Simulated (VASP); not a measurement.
# CeC (Fm-3m) in VASP: further runs, part 2 of 2

VASP 6.6.1.

## 3. Electric field gradients, PBE, collinear spin, typed start (volume scaled by 1.05)

Input file INCAR:

```
SYSTEM = CeC
ALGO     = Fast           ! electronic algorithm
EDIFF    = 1E-8           ! SCF threshold, eV
ENCUT    = 520            ! plane-wave cutoff, eV
GGA      = PE             ! functional
ISIF     = 2              ! what is computed and relaxed
ISMEAR   = -1             ! smearing method
ISPIN    = 2              ! spin polarisation
LASPH    = .True.         ! aspherical terms in the spheres
LCHARG   = .False.        ! write CHGCAR
LEFG     = .True.       
LMAXMIX  = 6              ! l up to which the mixer works
LORBIT   = 11             ! projections on sites
LREAL    = .False.        ! projectors in reciprocal space
LWAVE    = .False.        ! write WAVECAR
MAGMOM   = 1 0            ! initial moments
NBANDS   = 19             ! bands
NELM     = 150            ! most SCF steps
PREC     = Accurate       ! precision mode
SIGMA    = 0.08           ! smearing width, eV
```

Input file KPOINTS:

```
k-points
0
Gamma
  12 12 12
  0 0 0
```

Input file POSCAR:

```
CeC
1.0
    0.0000000000      2.6385847860      2.6385847860
    2.6385847860      0.0000000000      2.6385847860
    2.6385847860      2.6385847860      0.0000000000
Ce C
1 1
Direct
    0.0000000000      0.0000000000      0.0000000000
    0.5000000000      0.5000000000      0.5000000000
```

Potentials or basis: VASP PAW PBE potentials, release 64 (Ce, C).

The run is started by

```bash
cat potpaw_PBE.64/Ce/POTCAR potpaw_PBE.64/C/POTCAR > POTCAR
mpirun -np 1 vasp_std > vasp.out
```

OUTCAR:

```text
SYSTEM = CeC
   EDIFF = 1E-8
   ENCUT = 520
   GGA = PE
   ISIF = 2
   ISMEAR = -1
   ISPIN = 2
   LASPH = .True.
   LORBIT = 11
   LREAL = .False.
   NELM = 150
   PREC = Accurate

 ion  position               nearest neighbor table
   1  0.000  0.000  0.000-
   2  0.500  0.500  0.500-

  LATTYP: Found a face centered cubic cell.
 ALAT       =     5.2771695720

  Lattice vectors:

 A1 = (   0.0000000000,   2.6385847860,   2.6385847860)
[... 1303 lines left out ...]
---------------------------------------------------------------------

 Electric field gradients after diagonalization (V/A^2)
 (convention: |V_zz| > |V_xx| > |V_yy|)
----------------------------------------------------------------------
 ion       V_xx      V_yy      V_zz     asymmetry (V_yy - V_xx)/ V_zz
----------------------------------------------------------------------
   1      -0.000    -0.000     0.000       0.000
   2      -0.000    -0.000     0.001       0.000
----------------------------------------------------------------------

           NMR quadrupolar parameters

 Cq : quadrupolar parameter    Cq=e*Q*V_zz/h
 eta: asymmetry parameters     (V_yy - V_xx)/ V_zz
 Q  : nuclear electric quadrupole moment in mb (millibarn)
----------------------------------------------------------------------
 ion       Cq(MHz)       eta       Q (mb)
----------------------------------------------------------------------
   1       0.000       0.000       1.000
   2       0.000       0.000       1.000
----------------------------------------------------------------------

 total charge

# of ion       s       p       d       f       tot
--------------------------------------------------
    1        2.037   5.742   0.947   0.867   9.594
    2        0.907   1.342   0.000   0.000   2.250
--------------------------------------------------
tot          2.944   7.085   0.947   0.867  11.844

 magnetization (x)

# of ion       s       p       d       f       tot
--------------------------------------------------
    1       -0.000   0.000   0.000  -0.000  -0.000
    2        0.000   0.000   0.000   0.000   0.000
--------------------------------------------------
tot          0.000   0.000   0.000  -0.000  -0.000
```

Run time: 4.4 min. Hardware: 1 thread of Intel Xeon 6975P-C (Granite Rapids), shared host; peak memory 0.25 GiB.

Results:

```yaml
Free_energy: -15.2538 eV
Pressure: -5.1 GPa
Band_gap_on_the_k_mesh: none (metal or under the smearing width)
Net_moment: 0.00 μB per cell
Valence_electrons_inside_the_program's_atomic_spheres: Ce 9.59; C 2.25
```

Levels at points of the mesh, in eV from the Fermi level:
Spin up:
```tsv
k point	band 4	band 5	band 6	band 7	band 8	band 9	band 10	band 11	band 12	band 13
(0.00, 0.00, 0.00)	-16.07	-8.98	-0.53	-0.53	-0.53	0.28	0.88	0.88	0.88	2.31
(0.50, 0.00, 0.00)	-16.19	-6.79	-3.08	-1.65	-1.65	0.49	0.54	0.54	0.81	0.81
(0.50, 0.50, 0.00)	-16.53	-8.85	-0.40	-0.24	-0.24	0.43	0.58	0.68	0.72	0.72
```
Spin down:
```csv
k point,band 4,band 5,band 6,band 7,band 8,band 9,band 10,band 11,band 12,band 13
"(0.00, 0.00, 0.00)",-16.07,-8.98,-0.53,-0.53,-0.53,0.28,0.88,0.88,0.88,2.31
"(0.50, 0.00, 0.00)",-16.19,-6.79,-3.08,-1.65,-1.65,0.49,0.54,0.54,0.81,0.81
"(0.50, 0.50, 0.00)",-16.53,-8.85,-0.40,-0.24,-0.24,0.43,0.58,0.68,0.72,0.72
```

Electric field gradients, principal values (V/Å²):
```
atom    Vxx    Vyy    Vzz
1 Ce  0.000  0.000  0.000
 2 C  0.000  0.000  0.001
```

Caveat: the magnetic or orbital state may not be the lowest; spin-orbit coupling is left out, which moves the levels of the heavy elements; without U or exact exchange the f levels are misplaced, which can close gaps and shift moments and volumes. The state reached can hang on the start; a lower one may exist.

## 4. Electric field gradients, PBE, collinear spin, typed start (volume scaled by 0.95)

Input file INCAR:

```
SYSTEM = CeC
  ALGO = Fast
  EDIFF = 1E-8
  ENCUT = 520
  GGA = PE
  ISIF = 2
  ISMEAR = -1
  ISPIN = 2
  LASPH = .TRUE.
  LCHARG = .FALSE.
  LEFG = .TRUE.
  LMAXMIX = 6
  LORBIT = 11
  LREAL = .FALSE.
  LWAVE = .FALSE.
  MAGMOM = 1 0
  NBANDS = 19
  NELM = 150
  PREC = Accurate
  SIGMA = 0.08
```

Input file KPOINTS:

```
k-points
0
G
  12 12 12
  0 0 0
```

Input file POSCAR:

```
CeC
1.0
    0.0000000000      2.5520106908      2.5520106908
    2.5520106908      0.0000000000      2.5520106908
    2.5520106908      2.5520106908      0.0000000000
Ce C
1 1
Direct
    0.0000000000      0.0000000000      0.0000000000
    0.5000000000      0.5000000000      0.5000000000
```

Potentials or basis: VASP PAW PBE potentials, release 64 (Ce, C).

The run is started by

```bash
cat potpaw_PBE.64/Ce/POTCAR potpaw_PBE.64/C/POTCAR > POTCAR
mpirun -np 1 vasp_std > vasp.out
```

OUTCAR:

```text
SYSTEM = CeC
   EDIFF = 1E-8
   ENCUT = 520
   GGA = PE
   ISIF = 2
   ISMEAR = -1
   ISPIN = 2
   LASPH = .TRUE.
   LORBIT = 11
   LREAL = .FALSE.
   NELM = 150
   PREC = Accurate

 ion  position               nearest neighbor table
   1  0.000  0.000  0.000-   2 2.55   2 2.55   2 2.55   2 2.55   2 2.55   2 2.55
   2  0.500  0.500  0.500-   1 2.55   1 2.55   1 2.55   1 2.55   1 2.55   1 2.55

  LATTYP: Found a face centered cubic cell.
 ALAT       =     5.1040213816

  Lattice vectors:

 A1 = (   0.0000000000,   2.5520106908,   2.5520106908)
 A2 = (   2.5520106908,   0.0000000000,   2.5520106908)
[... 1305 lines left out ...]
 (convention: |V_zz| > |V_xx| > |V_yy|)
----------------------------------------------------------------------
 ion       V_xx      V_yy      V_zz     asymmetry (V_yy - V_xx)/ V_zz
----------------------------------------------------------------------
   1      -0.000    -0.000     0.000       0.000
   2      -0.000    -0.000     0.000       0.000
----------------------------------------------------------------------

           NMR quadrupolar parameters

 Cq : quadrupolar parameter    Cq=e*Q*V_zz/h
 eta: asymmetry parameters     (V_yy - V_xx)/ V_zz
 Q  : nuclear electric quadrupole moment in mb (millibarn)
----------------------------------------------------------------------
 ion       Cq(MHz)       eta       Q (mb)
----------------------------------------------------------------------
   1       0.000       0.000       1.000
   2       0.000       0.000       1.000
----------------------------------------------------------------------

 total charge

# of ion       s       p       d       f       tot
--------------------------------------------------
    1        2.047   5.736   1.087   0.868   9.739
    2        0.918   1.383   0.000   0.000   2.301
--------------------------------------------------
tot          2.965   7.119   1.087   0.868  12.040

 magnetization (x)

# of ion       s       p       d       f       tot
--------------------------------------------------
    1       -0.000   0.000  -0.000  -0.000  -0.000
    2        0.000   0.000   0.000   0.000   0.000
--------------------------------------------------
tot         -0.000   0.000  -0.000  -0.000  -0.000
```

Run time: 4.4 min. Hardware: 1 thread of Intel Xeon 6975P-C (Granite Rapids), shared host; peak memory 0.25 GiB.

What came out:

| Quantity | Value |
| --- | --- |
| Free energy | -15.2451 eV |
| Pressure | 6.5 GPa |
| Band gap on the k mesh | none (metal or under the smearing width) |
| Net moment | 0.00 μB per cell |
| Valence electrons inside the program's atomic spheres | Ce 9.74; C 2.30 |

Electric field gradients, principal values (V/Å²):
```
atom    Vxx    Vyy    Vzz
1 Ce  0.000  0.000  0.000
 2 C  0.000  0.000  0.000
```

Caveat: the magnetic or orbital state may not be the lowest; spin-orbit coupling is left out, which moves the levels of the heavy elements; without U or exact exchange the f levels are misplaced, which can close gaps and shift moments and volumes. The state reached can hang on the start; a lower one may exist.

## 5. Overview

```csv
cell,gap on the mesh (eV),pressure (GPa),moment (μB)
as given,none,0.0,0.00
"volume scaled by 1.05, PAW files",none,-5.1,0.00
"volume scaled by 0.95, PAW files",none,6.5,0.00
```

Alike in all rows: task electric field gradients; level PBE; potentials or basis VASP PAW PBE potentials, release 64 (Ce, C); spin collinear, typed start; k mesh 12 × 12 × 12; cutoff (eV) 520; smearing fermi-dirac 0.08 eV.

Caveats: the magnetic or orbital state may not be the lowest; spin-orbit coupling is left out, which moves the levels of the heavy elements; without U or exact exchange the f levels are misplaced, which can close gaps and shift moments and volumes.

Total energies depend on the potentials used, so only differences within one code and one set of settings carry meaning.
